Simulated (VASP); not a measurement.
Input:

```xyz
5
Lattice="-1.9254 1.9254 4.7326 1.9254 -1.9254 4.7326 1.9254 1.9254 -4.7326" Properties=species:S:1:pos:R:3 pbc="T T T"
Li     0.0000     0.0000     0.0000
Cu     0.0000     1.9254     2.3663
Cu     1.9254     0.0000     2.3663
P      0.0000     0.0000     5.7989
P      0.0000     0.0000     3.6662
```

All values below come from PBE GGA + U (Dudarev), VASP's PBE PAW potentials (set 64) (plane waves; VASP). Run with 520 eV cut-off, 10×10×10 Γ-centred mesh, first-order Methfessel-Paxton smearing of 0.10 eV, potentials Li_sv Cu P, U − J: Cu 5.00 eV.

**Question.** Predict the energy per atom (σ→0), pressure, largest force.

**Answer.** 
| Property | Result |
|---|---|
| energy per atom (σ→0) | -356.5 kJ/mol-atom |
| pressure | 2.70 GPa |
| largest force | 0.131 eV/Å |

The absolute energy has meaning only against runs of the same code, potentials and settings.

The structure comes from a computed database's Cu2LiP2 entry (I4/mmm); how it stands against other phases isn't given here. The cell was not relaxed at this level. The run is one of a series of settings (LDAU = .TRUE., LDAUJ = 0 0 0, LDAUL = -1 2 -1, LDAUTYPE = 2, LDAUU = 0 5.0 0 against the base run), some of them coarse on purpose. The electron count is odd and the run is not spin-polarised, which forces a metal.
